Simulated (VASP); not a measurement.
# NiPtF6 (P1) in VASP: single point with r2SCAN+U

Aim: the single point of NiPtF6 with r2SCAN+U.

All numbers are computed with VASP 6.6.1; they aren't measurements. Logs are shortened: lines on timing, memory, paths and dates and some standing lists are left out, and cuts for length are marked.

## (1) The cell of the first run

The typed cell holds 8 atoms: a = 4.845 Å, b = 4.868 Å, c = 5.364 Å, α = 60.74°, β = 117.25°, γ = 123.92°.

## (2) Single point, r2SCAN+U

File POSCAR:

```
NiPtF6
1.0
    4.8422740000     -0.1729600000      0.0362400000
   -2.5709250000      4.1329380000      0.0539050000
   -2.4375460000      1.5122250000      4.5325660000
Ni F Pt
1 6 1
Direct
    0.5019430000      0.4918940000      0.4898210000
    0.2214890000      0.1202250000      0.7222260000
    0.8704590000      0.3574590000      0.7476520000
    0.5964920000      0.7514020000      0.7432520000
    0.8090310000      0.9035220000      0.2395390000
    0.0992020000      0.6178180000      0.2534820000
    0.3978770000      0.2337420000      0.2848170000
    0.9949630000      0.9899150000      0.0132450000
```

File INCAR.step1:

```
ALGO = Normal
EDIFF = 1E-4
ENCUT = 520
GGA = PE
ISMEAR = -1
LASPH = T
LCHARG = F
LDAU = T
LDAUJ = 0 0 0
LDAUL = 2 -1 -1
LDAUTYPE = 2
LDAUU = 4.02 0 0
LMAXMIX = 4
LREAL = F
LWAVE = T
NBANDS = 41
NELM = 150
PREC = Accurate
SIGMA = 0.1
```

File INCAR.step2:

```
ALGO = Normal
EDIFF = 1E-6
ENCUT = 520
ISIF = 2
ISMEAR = -1
ISTART = 1
LASPH = T
LCHARG = F
LDAU = T
LDAUJ = 0 0 0
LDAUL = 2 -1 -1
LDAUPRINT = 1
LDAUTYPE = 2
LDAUU = 4.02 0 0
LMAXMIX = 4
LMIXTAU = T
LREAL = F
LWAVE = F
METAGGA = R2SCAN
NBANDS = 41
NELM = 150
PREC = Accurate
SIGMA = 0.1
```

File KPOINTS:

```
k-points
0
Gamma
  5 5 4
```

Potentials or basis: VASP PAW PBE potentials, release 64 (Ni, F, Pt).

On the command line:

```
cat potpaw_PBE.64/Ni/POTCAR potpaw_PBE.64/F/POTCAR potpaw_PBE.64/Pt/POTCAR > POTCAR
cp INCAR.step1 INCAR
mpirun -np 1 vasp_std > vasp.out
cp INCAR.step2 INCAR
mpirun -np 1 vasp_std > vasp.out
```

OUTCAR:

```text
EDIFF = 1E-6
   ENCUT = 520
   ISIF = 2
   ISMEAR = -1
   ISTART = 1
   LASPH = T
   LREAL = F
   METAGGA = R2SCAN
   NELM = 150
   PREC = Accurate

 ion  position               nearest neighbor table
   1  0.502  0.492  0.490-   7 1.78   2 1.81   3 1.92   5 1.98   6 2.03   4 2.03
   2  0.221  0.120  0.722-   1 1.81   8 1.97
   3  0.870  0.357  0.748-   8 1.88   1 1.92
   4  0.596  0.751  0.743-   8 1.94   1 2.03
   5  0.809  0.904  0.240-   8 1.59   1 1.98
   6  0.099  0.618  0.253-   8 1.83   1 2.03
   7  0.398  0.234  0.285-   1 1.78   8 1.96
   8  0.995  0.990  0.013-   5 1.59   6 1.83   3 1.88   4 1.94   7 1.96   2 1.97

  LATTYP: Found a triclinic cell.
 ALAT       =     8.5730151669
 B/A-ratio  =     0.5677840592
 C/A-ratio  =     0.6221714895
 COS(alpha) =     0.0154446502
 COS(beta)  =     0.2619711422
 COS(gamma) =     0.8831912547

  Lattice vectors:

 A1 = (  -7.4131990000,   4.3058980000,   0.0176650000)
 A2 = (  -2.5709250000,   4.1329380000,   0.0539050000)
 A3 = (  -2.4047280000,  -1.3392650000,  -4.5688060000)

Analysis of symmetry for initial positions (statically):
=====================================================================
 Subroutine PRICEL returns:
 Original cell was already a primitive cell.

 Routine SETGRP: Setting up the symmetry group for a
 triclinic supercell.

 Subroutine GETGRP returns: Found  1 space group operations
 (whereof  1 operations were pure point group operations)
 out of a pool of  2 trial point group operations.

The static configuration has the point symmetry C_1 .

Analysis of symmetry for dynamics (positions and initial velocities):
=====================================================================
 Subroutine PRICEL returns:
 Original cell was already a primitive cell.

 Routine SETGRP: Setting up the symmetry group for a
 triclinic supercell.

 Subroutine GETGRP returns: Found  1 space group operations
[... 164 lines left out ...]
 -0.0092  0.0076  0.9836 -0.0017 -0.0012
  0.1561 -0.1993 -0.0017  0.8891  0.0317
 -0.0479  0.0446 -0.0012  0.0317  0.9819

spin component  2

  0.7106  0.3128 -0.0092  0.1561 -0.0479
  0.3128  0.6294  0.0076 -0.1993  0.0446
 -0.0092  0.0076  0.9836 -0.0017 -0.0012
  0.1561 -0.1993 -0.0017  0.8891  0.0317
 -0.0479  0.0446 -0.0012  0.0317  0.9819

 occupancies and eigenvectors

  o =  0.2467  v = -0.6054  0.6985 -0.0141  0.3686 -0.0978  0.0000  0.0000  0.0000  0.0000  0.0000      0.0000  0.0000  0.0000  0.0000  0.0000  0.0000  0.0000  0.0000  0.0000  0.0000
  o =  0.2467  v =  0.0000  0.0000  0.0000  0.0000  0.0000 -0.6054  0.6985 -0.0141  0.3686 -0.0978      0.0000  0.0000  0.0000  0.0000  0.0000  0.0000  0.0000  0.0000  0.0000  0.0000
  o =  0.9716  v = -0.6526 -0.2881 -0.4029 -0.5659 -0.0925  0.0000  0.0000  0.0000  0.0000  0.0000      0.0000  0.0000  0.0000  0.0000  0.0000  0.0000  0.0000  0.0000  0.0000  0.0000
  o =  0.9716  v =  0.0000  0.0000  0.0000  0.0000  0.0000 -0.6526 -0.2881 -0.4029 -0.5659 -0.0925      0.0000  0.0000  0.0000  0.0000  0.0000  0.0000  0.0000  0.0000  0.0000  0.0000
  o =  0.9832  v =  0.0000  0.0000  0.0000  0.0000  0.0000  0.2324  0.3748 -0.5617 -0.1698  0.6791      0.0000  0.0000  0.0000  0.0000  0.0000  0.0000  0.0000  0.0000  0.0000  0.0000
  o =  0.9832  v =  0.2324  0.3748 -0.5617 -0.1698  0.6791  0.0000  0.0000  0.0000  0.0000  0.0000      0.0000  0.0000  0.0000  0.0000  0.0000  0.0000  0.0000  0.0000  0.0000  0.0000
  o =  0.9872  v = -0.2528  0.0493  0.7107 -0.3318  0.5643  0.0000  0.0000  0.0000  0.0000  0.0000      0.0000  0.0000  0.0000  0.0000  0.0000  0.0000  0.0000  0.0000  0.0000  0.0000
  o =  0.9872  v =  0.0000  0.0000  0.0000  0.0000  0.0000 -0.2528  0.0493  0.7107 -0.3318  0.5643      0.0000  0.0000  0.0000  0.0000  0.0000  0.0000  0.0000  0.0000  0.0000  0.0000
  o =  1.0059  v =  0.0000  0.0000  0.0000  0.0000  0.0000  0.2995  0.5351  0.1294 -0.6364 -0.4498      0.0000  0.0000  0.0000  0.0000  0.0000  0.0000  0.0000  0.0000  0.0000  0.0000
  o =  1.0059  v =  0.2995  0.5351  0.1294 -0.6364 -0.4498  0.0000  0.0000  0.0000  0.0000  0.0000      0.0000  0.0000  0.0000  0.0000  0.0000  0.0000  0.0000  0.0000  0.0000  0.0000

 number of electron      62.0000009 magnetization

 Free energy of the ion-electron system (eV)
  ---------------------------------------------------
  ext. energy  EPLUGINS =         0.00000000
  ---------------------------------------------------
  free energy    TOTEN  =       -89.36061985 eV

  energy without entropy =      -89.35408572  energy(sigma->0) =      -89.35735279

 E-fermi :   3.0010     XC(G=0): -11.1322

 val. band max:        2.4749380174   @ k =   0.0000   0.0000   0.5000
 cond. band min:       3.4047684316   @ k =  -0.4000   0.4000   0.0000
 fundamental gap:      0.9298304143
 Fermi energy:         3.0010136374

 k-point     1 :       0.0000    0.0000    0.0000
  band No.  band energies     occupation
      1     -25.2605      2.00000
      2     -23.1015      2.00000
      3     -22.5688      2.00000
      4     -22.3624      2.00000
      5     -22.0357      2.00000
      6     -21.8534      2.00000
[... 1045 lines left out ...]
     40      15.9862      0.00000
     41      16.4079      0.00000

 [... further k-points ...]
[... 5 lines left out ...]
  --------------------------------------------------------------------------------------
  -------------------------------------------------------------------------------------
  Total       27.2526334      9.4296632     20.6951227     -4.2186730     -2.6139822    -10.7180479
  in kB      493.1164141    170.6228401    374.4630673    -76.3337942    -47.2980907   -193.9352163
  external PRESSURE =     346.0674405 kB  Pullay stress =       0.0000000 kB

 VOLUME and BASIS-vectors are now :
 -----------------------------------------------------------------------------
  energy-cutoff  :      520.00
  volume of cell :       88.55
      direct lattice vectors                 reciprocal lattice vectors
     4.842274000 -0.172960000  0.036240000     0.210639327  0.130118515  0.069866512
    -2.570925000  4.132938000  0.053905000     0.009472527  0.248867596 -0.077936886
    -2.437546000  1.512225000  4.532566000    -0.001796816 -0.004000097  0.220993853

 POSITION                                       TOTAL-FORCE (eV/Angst)
 -----------------------------------------------------------------------------------
     -0.02804      2.68687      2.26485        -1.066187      1.917116      0.706586
     -0.99704      1.55074      3.28804         0.933132     -0.657121     -0.242348
      1.47356      2.45742      3.43960        -0.219664      1.895985     -0.133932
     -0.85513      4.12629      3.43096        -0.083415     -0.691946     -0.148475
      1.01078      3.95651      1.16375       -16.170009     -0.436785     12.758196
     -1.72587      2.91957      1.18582         1.492334     -2.451425      1.838457
      0.63144      1.32793      1.31797         1.020765     -0.845298     -1.071766
      2.24060      3.93920      0.14945        14.093045      1.269474    -13.706720
 -----------------------------------------------------------------------------------
    total drift:                               -0.007347     -0.004747      0.001112

  FREE ENERGIE OF THE ION-ELECTRON SYSTEM (eV)
  ---------------------------------------------------
  free  energy   TOTEN  =       -89.3606198545 eV

  energy  without entropy=      -89.3540857168  energy(sigma->0) =      -89.35735279
```

OUTCAR.step1:

```text
EDIFF = 1E-4
   ENCUT = 520
   GGA = PE
   ISMEAR = -1
   LASPH = T
[... 1307 lines left out ...]
      1.01078      3.95651      1.16375       -16.096703     -0.218395     12.604916
     -1.72587      2.91957      1.18582         1.596532     -2.622047      1.927763
      0.63144      1.32793      1.31797         1.145532     -0.526895     -0.774812
      2.24060      3.93920      0.14945        14.057638      1.272263    -13.652624
 -----------------------------------------------------------------------------------
    total drift:                                0.001358     -0.002795     -0.003917

  FREE ENERGIE OF THE ION-ELECTRON SYSTEM (eV)
  ---------------------------------------------------
  free  energy   TOTEN  =       -27.4855996261 eV

  energy  without entropy=      -27.3907538269  energy(sigma->0) =      -27.43817673
```

OSZICAR.step1:

```text
N       E                     dE             d eps       ncg     rms          rms(c)
DAV:   1     0.669007919178E+03    0.66901E+03   -0.33128E+04  4182   0.165E+03
DAV:   2     0.303057320402E+02   -0.63870E+03   -0.59289E+03  4621   0.440E+02
DAV:   3    -0.329772011914E+02   -0.63283E+02   -0.62050E+02  4798   0.156E+02
DAV:   4    -0.342168463976E+02   -0.12396E+01   -0.12372E+01  4811   0.228E+01
DAV:   5    -0.342363183229E+02   -0.19472E-01   -0.19465E-01  4937   0.291E+00    0.650E+01
DAV:   6    -0.287317767437E+02    0.55045E+01   -0.35338E+01  5268   0.453E+01    0.568E+01
DAV:   7    -0.325536338513E+02   -0.38219E+01   -0.51791E+01  5646   0.660E+01    0.356E+01
DAV:   8    -0.289600186651E+02    0.35936E+01   -0.56634E+01  4889   0.131E+02    0.350E+01
DAV:   9    -0.276291970844E+02    0.13308E+01   -0.10327E+01  5928   0.272E+01    0.163E+01
DAV:  10    -0.275578351815E+02    0.71362E-01   -0.35258E-01  4722   0.413E+00    0.127E+01
DAV:  11    -0.274892550197E+02    0.68580E-01   -0.98271E-02  5410   0.338E+00    0.849E+00
DAV:  12    -0.274770289490E+02    0.12226E-01   -0.63135E-02  5137   0.298E+00    0.412E+00
DAV:  13    -0.274795671912E+02   -0.25382E-02   -0.83233E-02  5401   0.350E+00    0.597E-01
DAV:  14    -0.274838769820E+02   -0.43098E-02   -0.21463E-02  4618   0.105E+00    0.103E+00
DAV:  15    -0.274851765169E+02   -0.12995E-02   -0.50198E-03  4773   0.754E-01    0.457E-01
DAV:  16    -0.274853685376E+02   -0.19202E-03   -0.17811E-03  5201   0.471E-01    0.188E-01
DAV:  17    -0.274855423816E+02   -0.17384E-03   -0.57680E-04  3578   0.210E-01    0.164E-01
DAV:  18    -0.274855996261E+02   -0.57244E-04   -0.50913E-04  3245   0.188E-01
   1 F= -.27485600E+02 E0= -.27438177E+02  d E =-.948458E-01
```

It took 22 min on 1 thread of Intel Xeon 8259CL, shared host; peak memory 0.34 GiB.

What came out:

| Property | Result |
| --- | --- |
| Free energy | -89.3606 eV |
| Pressure | 34.6 GPa |
| Largest force | 20.602 eV/Å |
| Band gap on the k mesh | 0.93 eV (least direct gap 1.08 eV) |

Forces in eV/Å, atoms in the order of the input:
```
Ni   -1.066   1.917   0.707
F     0.933  -0.657  -0.242
F    -0.220   1.896  -0.134
F    -0.083  -0.692  -0.148
F   -16.170  -0.437  12.758
F     1.492  -2.451   1.838
F     1.021  -0.845  -1.072
Pt   14.093   1.269 -13.707
```

Eigenvalues of the final occupation matrices:
```
    site  spin  trace               eigenvalues
site 1 d     1   4.19  0.25 0.97 0.98 0.99 1.01
site 1 d     2   4.19  0.25 0.97 0.98 0.99 1.01
```

Caveat: the stress differs along the axes, from 17 to 49 GPa; the PAW data sets were made with another functional, which shifts forces and pressure a little; spin-orbit coupling is left out, which moves the levels of the heavy elements; the run has no spin polarisation.
